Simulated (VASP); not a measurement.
# Mg7ZnO8 (P1) in VASP: notebook

Mg7ZnO8 is run at these levels: PBEsol, r2SCAN; tasks: single point.

All numbers are computed with VASP 6.6.1; they aren't measurements. Logs are shortened: lines on timing, memory, paths and dates and some standing lists are left out, and cuts for length are marked.

**1. The cell of the first run**

The typed cell holds 64 atoms: a = 8.442 Å, b = 8.442 Å, c = 8.442 Å, α = 90.00°, β = 90.00°, γ = 90.00°.

**2. Single point, PBEsol**

The input, INCAR:

```
SYSTEM = Mg7ZnO8
ALGO = Normal ; EDIFF = 1E-6
ENCUT = 520 ; GGA = PS
ISIF = 2 ; ISMEAR = -1
ISYM = 0 ; LASPH = .TRUE.
LCHARG = .FALSE. ; LREAL = Auto
LWAVE = .FALSE. ; NBANDS = 186
NELM = 100 ; PREC = Accurate
SIGMA = 0.05
```

The input, KPOINTS:

```
Automatic mesh
0
Gamma
  1 1 1
  0.25 0.25 0.25
```

The input, POSCAR:

```
Mg7ZnO8
1.0
    8.4419760445      0.0000000000      0.0000000000
    0.0000000000      8.4419760445      0.0000000000
    0.0000000000      0.0000000000      8.4419760445
O Zn Mg
32 4 28
Direct
    0.2529850000      0.0027420000      0.0001760000
    0.2503240000      0.0001910000      0.4993820000
    0.2504090000      0.4973610000      0.0000830000
    0.2503330000      0.5000280000      0.4993730000
    0.7474600000      0.0003200000      0.0001590000
    0.7501280000      0.0002200000      0.4993330000
    0.7503320000      0.5002080000      0.0002600000
    0.7502580000      0.5002710000      0.4994800000
    0.0002040000      0.2528530000      0.9997450000
    0.0002320000      0.2502810000      0.5000050000
    0.9981710000      0.7480960000      0.9976140000
    0.0003080000      0.7501620000      0.5026450000
    0.5004760000      0.2502680000      0.9971430000
    0.5003700000      0.2502370000      0.5025270000
    0.5031820000      0.7501000000      0.9996070000
    0.5003650000      0.7501920000      0.5000930000
    0.0005120000      0.0024100000      0.2521630000
    0.0003780000      0.0000170000      0.7472690000
    0.0004310000      0.4977490000      0.2497280000
    0.0005900000      0.5004160000      0.7499910000
    0.4999780000      0.9974230000      0.2496130000
    0.5000970000      0.9999590000      0.7498690000
    0.5001180000      0.5028880000      0.2497110000
    0.5001510000      0.5003990000      0.7499950000
    0.2475540000      0.2497650000      0.2495930000
    0.2499370000      0.2498430000      0.7499070000
    0.2526910000      0.7503000000      0.2520350000
    0.2502350000      0.7502960000      0.7473550000
    0.7530650000      0.2500520000      0.2497880000
    0.7506820000      0.2500320000      0.7500110000
    0.7477860000      0.7503690000      0.2497860000
    0.7505790000      0.7504630000      0.7500360000
    0.0001330000      0.0009060000      0.9994920000
    0.2510290000      0.7499240000      0.9996120000
    0.0000270000      0.7501010000      0.2503320000
    0.5000900000      0.2499110000      0.2496800000
    0.0003430000      0.9999980000      0.4996040000
    0.0006870000      0.5008340000      0.0003140000
    0.0003330000      0.5003100000      0.4996530000
    0.5000800000      0.0000730000      0.0000000000
    0.5001940000      0.0002100000      0.4995450000
    0.5003070000      0.5001430000      0.0001040000
    0.5003000000      0.5001760000      0.4994770000
    0.2503140000      0.2499260000      0.0000820000
    0.2503040000      0.2499310000      0.4994340000
    0.2501580000      0.7502310000      0.4995640000
    0.7502660000      0.2501540000      0.0001080000
    0.7502080000      0.2501090000      0.4995430000
    0.7509140000      0.7505310000      0.0001140000
    0.7504120000      0.7502900000      0.4997600000
    0.2498100000      0.9995760000      0.2491050000
    0.2500860000      0.0000260000      0.7501930000
    0.2502970000      0.5003060000      0.2495880000
    0.2503240000      0.5001660000      0.7499660000
    0.7504830000      0.0000860000      0.2495110000
    0.7504760000      0.0001740000      0.7500930000
    0.7502930000      0.5001350000      0.2497530000
    0.7504340000      0.5003380000      0.7500480000
    0.0003090000      0.2499840000      0.2495980000
    0.0003420000      0.2502690000      0.7499150000
    0.0006810000      0.7503710000      0.7504770000
    0.5002440000      0.2501170000      0.7498920000
    0.5001400000      0.7503400000      0.2495690000
    0.5002610000      0.7502120000      0.7500180000
```

Potentials or basis: VASP PAW PBE potentials, release 64 (O, Zn, Mg).

Command:

```console
$ cat potpaw_PBE.64/O/POTCAR potpaw_PBE.64/Zn/POTCAR potpaw_PBE.64/Mg/POTCAR > POTCAR
$ mpirun -np 1 vasp_std > vasp.out
```

OUTCAR:

```text
SYSTEM = Mg7ZnO8
   EDIFF = 1E-6
   ENCUT = 520
   GGA = PS
   ISIF = 2
   ISMEAR = -1
   ISYM = 0
   LASPH = .TRUE.
   LREAL = Auto
   NELM = 100
   PREC = Accurate

 ion  position               nearest neighbor table
   1  0.253  0.003  0.000-  40 2.09  44 2.09  51 2.10  52 2.11  34 2.13  33 2.13
   2  0.250  0.000  0.499-  45 2.11  41 2.11  46 2.11  37 2.11  51 2.11  52 2.12
   3  0.250  0.497  0.000-  44 2.09  53 2.11  38 2.11  42 2.11  54 2.11  34 2.13
   4  0.250  0.500  0.499-  53 2.11  43 2.11  39 2.11  45 2.11  46 2.11  54 2.12
   5  0.747  0.000  0.000-  40 2.09  55 2.11  49 2.11  47 2.11  56 2.11  33 2.13
   6  0.750  0.000  0.499-  55 2.11  48 2.11  50 2.11  41 2.11  37 2.11  56 2.12
[... 76 lines left out ...]
  58  0.750  0.500  0.750-  32 2.11  20 2.11   7 2.11  24 2.11  30 2.11   8 2.12  60 2.98  64 2.98
                            42 2.99  50 2.99  47 2.99  49 2.99  61 2.99  39 2.99  62 2.99  38 2.99
  59  0.000  0.250  0.250-  29 2.09  25 2.09  17 2.09  19 2.09   9 2.11  10 2.11  33 2.98  44 2.98
                            47 2.98  55 2.98  45 2.98  51 2.98  37 2.98  48 2.98  38 2.99  57 2.99
  60  0.000  0.250  0.750-  26 2.11  30 2.11   9 2.11  10 2.11  20 2.11  18 2.11  33 2.98  54 2.98
                            56 2.98  58 2.98  52 2.98  44 2.99  47 2.99  39 2.99  45 2.99  48 2.99
  61  0.001  0.750  0.750-  11 2.09  12 2.09  28 2.11  18 2.11  20 2.11  32 2.11  52 2.98  38 2.98
                            49 2.98  34 2.98  33 2.98  54 2.98  56 2.98  58 2.99  46 2.99  37 2.99
  62  0.500  0.250  0.750-  13 2.09  14 2.09  22 2.11  24 2.11  26 2.11  30 2.11  54 2.98  44 2.99
                            40 2.99  56 2.99  47 2.99  42 2.99  52 2.99  41 2.99  48 2.99  45 2.99
  63  0.500  0.750  0.250-  21 2.09  23 2.09  27 2.09  31 2.09  15 2.11  16 2.11  34 2.98  40 2.98
                            51 2.98  42 2.98  41 2.98  53 2.98  46 2.98  43 2.99  55 2.99  49 2.99
  64  0.500  0.750  0.750-  15 2.11  22 2.11  24 2.11  16 2.11  28 2.11  32 2.11  34 2.98  40 2.98
                            54 2.98  52 2.98  58 2.98  42 2.99  56 2.99  50 2.99  41 2.99  46 2.99

IMPORTANT INFORMATION: All symmetrisations will be switched off!
NOSYMM: (Re-)initialisation of all symmetry stuff for point group C_1.

----------------------------------------------------------------------------------------

                                     Primitive cell

  volume of cell :     601.6340

  direct lattice vectors                    reciprocal lattice vectors
     8.441976045  0.000000000  0.000000000     0.118455678  0.000000000  0.000000000
     0.000000000  8.441976045  0.000000000     0.000000000  0.118455678  0.000000000
     0.000000000  0.000000000  8.441976045     0.000000000  0.000000000  0.118455678

  length of vectors
     8.441976045  8.441976045  8.441976045     0.118455678  0.118455678  0.118455678

  position of ions in fractional coordinates (direct lattice)
     0.252985000  0.002742000  0.000176000
     0.250324000  0.000191000  0.499382000
     0.250409000  0.497361000  0.000083000
     0.250333000  0.500028000  0.499373000
[... 193 lines left out ...]
   ISMEAR =    -1;   SIGMA  =   0.05  broadening in eV -4-tet -1-fermi 0-gaus
   EFERMI_NEDOS =   21; number of points for ismear=-14 and -15
   IALGO  =     38    algorithm
   IMIX   =      4    mixing-type and parameters
     AMIX     =   0.40;   BMIX     =  1.00
     AMIX_MAG =   1.60;   BMIX_MAG =  1.00
  volume/ion in A,a.u.               =       9.40        63.44
  Fermi-wavevector in a.u.,A,eV,Ry     =   1.292393  2.442269 22.725537  1.670280
  Thomas-Fermi vector in A             =   2.424104
   LORBIT       =      0    0 simple, 1 ext, 2 COOP (PROOUT), +10 PAW based schemes
   GGA     = PS    functional components
   LHFCALC =     F    Hartree Fock is set to
   AEXX    =    0.0000 exact exchange contribution
   IVDW    =     0    specifies the selected vdW correction
   LEPSILON=     F    determine dielectric tensor
   LRPA    =     F    only Hartree local field effects (RPA)
 non-spin polarized calculation
  energy-cutoff  :      520.00
  volume of cell :      601.63
 maximum number of plane-waves:     16206
 NGX is ok and might be reduce to    64
   NGX = 31   NGY = 31   NGZ = 31

 number of electron     296.0000002 magnetization

 Free energy of the ion-electron system (eV)
  ---------------------------------------------------
  ext. energy  EPLUGINS =         0.00000000
  ---------------------------------------------------
  free energy    TOTEN  =      -388.47148776 eV

  energy without entropy =     -388.47148776  energy(sigma->0) =     -388.47148776

 E-fermi :   4.3018     XC(G=0): -11.4678

 val. band max:        3.0795634983   @ k =   0.2500   0.2500   0.2500
 cond. band min:       7.8319580622   @ k =  -0.2500  -0.2500   0.2500
 fundamental gap:      4.7523945638
 Fermi energy:         4.3017586615

 k-point     1 :       0.2500    0.2500    0.2500
  band No.  band energies     occupation
      1     -14.2288      2.00000
      2     -13.8593      2.00000
      3     -13.8099      2.00000
      4     -13.8087      2.00000
      5     -13.5317      2.00000
      6     -13.4976      2.00000
[... 641 lines left out ...]
    159      11.0739      0.00000
    160      11.1005      0.00000
 [bands above 160 left out]

------------------------ aborting loop because EDIFF is reached ----------------------------------------

  FORCE on cell =-STRESS in cart. coord.  units (eV):
  Direction    XX          YY          ZZ          XY          YZ          ZX
  --------------------------------------------------------------------------------------
  -------------------------------------------------------------------------------------
  Total       -1.2430136     -1.2603180     -1.2782895     -0.1594451     -0.1597600     -0.1580780
  in kB       -3.3101992     -3.3562816     -3.4041404     -0.4246093     -0.4254479     -0.4209685
  external PRESSURE =      -3.3568737 kB  Pullay stress =       0.0000000 kB

 VOLUME and BASIS-vectors are now :
 -----------------------------------------------------------------------------
  energy-cutoff  :      520.00
  volume of cell :      601.63
      direct lattice vectors                 reciprocal lattice vectors
     8.441976045  0.000000000  0.000000000     0.118455678  0.000000000  0.000000000
     0.000000000  8.441976045  0.000000000     0.000000000  0.118455678  0.000000000
     0.000000000  0.000000000  8.441976045     0.000000000  0.000000000  0.118455678

 POSITION                                       TOTAL-FORCE (eV/Angst)
 -----------------------------------------------------------------------------------
      2.13569      0.02315      0.00149         0.028869      0.034892     -0.012799
      2.11323      0.00161      4.21577         0.004492      0.003209     -0.003095
      2.11395      4.19871      0.00070         0.016149     -0.045844      0.010291
      2.11331      4.22122      4.21569         0.001288     -0.002831     -0.002591
      6.31004      0.00270      0.00134        -0.039457      0.011502      0.005265
      6.33256      0.00186      4.21536         0.003112      0.000293      0.003402
[... 56 lines left out ...]
      4.22217      6.33435      2.10686        -0.000086     -0.007366      0.002079
      4.22319      6.33327      6.33163        -0.001007      0.004981     -0.001002
 -----------------------------------------------------------------------------------
    total drift:                               -0.002807     -0.003111     -0.000812

  FREE ENERGIE OF THE ION-ELECTRON SYSTEM (eV)
  ---------------------------------------------------
  free  energy   TOTEN  =      -388.4714877608 eV

  energy  without entropy=     -388.4714877607  energy(sigma->0) =     -388.47148776
```

Run time: 11 min. Hardware: 1 thread of Intel Xeon Platinum 8559C (Emerald Rapids), shared host; peak memory 0.71 GiB.

Results:

```
Free energy            : -388.4715 eV
Pressure               : -0.3 GPa
Largest force          : 0.060 eV/Å
Band gap on the k mesh : 4.75 eV
```

Forces in eV/Å, atoms in the order of the input:
```
O    0.029  0.035 -0.013
O    0.004  0.003 -0.003
O    0.016 -0.046  0.010
O    0.001 -0.003 -0.003
O   -0.039  0.012  0.005
O    0.003  0.000  0.003
O   -0.002 -0.005  0.001
O    0.003 -0.006 -0.001
O   -0.006  0.058 -0.014
O   -0.002  0.002  0.001
O   -0.029 -0.031 -0.029
O   -0.010 -0.012  0.052
O    0.002  0.007 -0.044
O   -0.001  0.001  0.043
O    0.043 -0.010 -0.005
O    0.003 -0.007 -0.003
O   -0.016  0.033  0.031
O    0.007  0.011 -0.043
O    0.007 -0.044  0.010
O    0.000  0.002  0.002
O    0.008 -0.044  0.005
O    0.001 -0.003  0.002
O   -0.002  0.042 -0.007
O    0.000  0.000  0.000
O   -0.047  0.012  0.007
O    0.007  0.010 -0.002
O    0.024 -0.012  0.039
O    0.007  0.002 -0.048
O    0.036 -0.007 -0.010
O   -0.004  0.002 -0.001
O   -0.040  0.000  0.004
O    0.001 -0.002 -0.003
Zn  -0.003  0.000  0.006
Zn   0.000 -0.001  0.000
Zn   0.001 -0.008  0.005
Zn   0.001  0.000 -0.002
Mg   0.001  0.002 -0.003
Mg  -0.002 -0.010 -0.007
Mg   0.005  0.002  0.000
Mg   0.003  0.007  0.001
Mg  -0.005  0.001 -0.003
Mg  -0.003  0.003  0.000
Mg  -0.007 -0.005  0.006
Mg  -0.003  0.000 -0.001
Mg   0.004  0.002  0.001
Mg   0.001  0.001 -0.001
Mg   0.006 -0.002  0.000
Mg   0.001 -0.001  0.003
Mg  -0.003  0.000  0.008
Mg   0.001  0.003 -0.004
Mg  -0.001  0.005  0.002
Mg   0.001 -0.006  0.005
Mg  -0.005  0.006 -0.004
Mg  -0.002  0.005  0.001
Mg   0.003  0.001  0.002
Mg  -0.005 -0.001 -0.006
Mg   0.000  0.007 -0.003
Mg   0.001 -0.002 -0.001
Mg   0.006 -0.004  0.001
Mg   0.002 -0.010  0.009
Mg  -0.001  0.007 -0.004
Mg   0.000 -0.003  0.001
Mg   0.000 -0.007  0.002
Mg  -0.001  0.005 -0.001
```

Levels at points of the mesh, in eV from the valence-band top:
| k point | band 146 | band 147 | band 148 | band 149 | band 150 | band 151 |
| --- | --- | --- | --- | --- | --- | --- |
| (0.25, 0.25, 0.25) | -0.15 | -0.05 | 0.00 | 4.75 | 5.98 | 6.38 |

Caveat: the k points lie up to 0.74 Å⁻¹ apart; the PAW data sets were made with another functional, which shifts forces and pressure a little; a shifted mesh leaves out Γ, where band edges can lie. A k mesh can miss the band edges.

**3. Single point, r2SCAN**

POSCAR: that of step 2 with these lines changed.

```diff
@@ -2,5 +2,5 @@
 1.0
-    8.4419760445      0.0000000000      0.0000000000
-    0.0000000000      8.4419760445      0.0000000000
-    0.0000000000      0.0000000000      8.4419760445
+    8.4419760000      0.0000000000      0.0000000000
+    0.0000000000      8.4419760000      0.0000000000
+    0.0000000000      0.0000000000      8.4419760000
 O Zn Mg
```

The input, INCAR.step1:

```
PREC = Accurate
ENCUT = 520
ISMEAR = -1
SIGMA = 0.05
LREAL = Auto
LASPH = T
NELM = 100
ISYM = 0
NBANDS = 186
GGA = PE
ALGO = Normal
EDIFF = 1E-4
LWAVE = T
LCHARG = F
```

The input, INCAR.step2:

```
PREC = Accurate
ENCUT = 520
EDIFF = 1E-6
ISMEAR = -1
SIGMA = 0.05
LREAL = Auto
LASPH = T
NELM = 100
ALGO = Normal
ISIF = 2
LWAVE = F
LCHARG = F
METAGGA = R2SCAN
LMIXTAU = T
ISYM = 0
NBANDS = 186
ISTART = 1
```

KPOINTS is that of step 2.

Potentials or basis: VASP PAW PBE potentials, release 64 (O, Zn, Mg).

Command:

```console
$ cat potpaw_PBE.64/O/POTCAR potpaw_PBE.64/Zn/POTCAR potpaw_PBE.64/Mg/POTCAR > POTCAR
$ cp INCAR.step1 INCAR
$ mpirun -np 1 vasp_std > vasp.out
$ cp INCAR.step2 INCAR
$ mpirun -np 1 vasp_std > vasp.out
```

It took 24 min on 1 thread of Intel Xeon Platinum 8559C (Emerald Rapids), shared host; peak memory 0.79 GiB.

It converged, with:

```yaml
Free_energy: -524.3840 eV
Pressure: -1.8 GPa
Largest_force: 0.126 eV/Å
Band_gap_on_the_k_mesh: 5.58 eV
```

Forces on the atoms (eV/Å):
```
O    0.063  0.069 -0.010
O    0.006  0.005 -0.006
O    0.019 -0.068  0.015
O    0.002 -0.005 -0.006
O   -0.060  0.014  0.009
O    0.001  0.001  0.000
O   -0.006 -0.008  0.005
O    0.002 -0.007 -0.006
O   -0.008  0.081 -0.018
O   -0.003  0.004  0.006
O   -0.072 -0.074 -0.073
O   -0.013 -0.015  0.074
O    0.004  0.010 -0.068
O   -0.001  0.001  0.066
O    0.066 -0.013 -0.009
O    0.006 -0.009  0.001
O   -0.016  0.062  0.062
O    0.009  0.012 -0.064
O    0.008 -0.061  0.011
O    0.002  0.001  0.000
O    0.008 -0.067  0.005
O   -0.001 -0.006  0.003
O   -0.004  0.066 -0.009
O   -0.002  0.003  0.002
O   -0.069  0.012  0.008
O    0.004  0.010 -0.002
O    0.053 -0.011  0.071
O    0.007  0.003 -0.069
O    0.060 -0.009 -0.012
O   -0.001  0.000  0.000
O   -0.057  0.002  0.005
O    0.000  0.000 -0.004
Zn  -0.003  0.011  0.002
Zn   0.012 -0.003 -0.005
Zn   0.001 -0.009  0.011
Zn   0.002 -0.002 -0.007
Mg   0.001  0.016  0.007
Mg  -0.018 -0.033 -0.021
Mg   0.005 -0.013  0.014
Mg   0.017  0.006 -0.011
Mg  -0.007 -0.015  0.011
Mg   0.010  0.003 -0.013
Mg  -0.009  0.010  0.020
Mg  -0.004  0.012 -0.014
Mg  -0.012  0.002  0.015
Mg   0.014  0.002  0.010
Mg   0.005  0.011 -0.013
Mg   0.015 -0.003  0.016
Mg  -0.025 -0.016 -0.006
Mg  -0.014  0.003  0.010
Mg   0.013  0.020  0.030
Mg   0.015  0.008 -0.022
Mg  -0.006 -0.008  0.010
Mg  -0.005 -0.008 -0.011
Mg  -0.011  0.001  0.016
Mg  -0.020 -0.003 -0.020
Mg  -0.001  0.008 -0.004
Mg   0.000 -0.002  0.000
Mg   0.009  0.008  0.015
Mg   0.003  0.003 -0.004
Mg  -0.017 -0.007 -0.028
Mg  -0.001 -0.005  0.002
Mg   0.013 -0.005  0.017
Mg   0.012  0.006 -0.015
```

Levels at points of the mesh, in eV from the valence-band top:
```tsv
k point	band 144	band 145	band 146	band 147	band 148	band 149	band 150	band 151	band 152	band 153
(0.25, 0.25, 0.25)	-0.25	-0.16	-0.15	-0.05	0.00	5.58	6.82	7.26	7.26	7.76
```

Caveat: the k points lie up to 0.74 Å⁻¹ apart; the PAW data sets were made with another functional, which shifts forces and pressure a little; a shifted mesh leaves out Γ, where band edges can lie. A k mesh can miss the band edges.
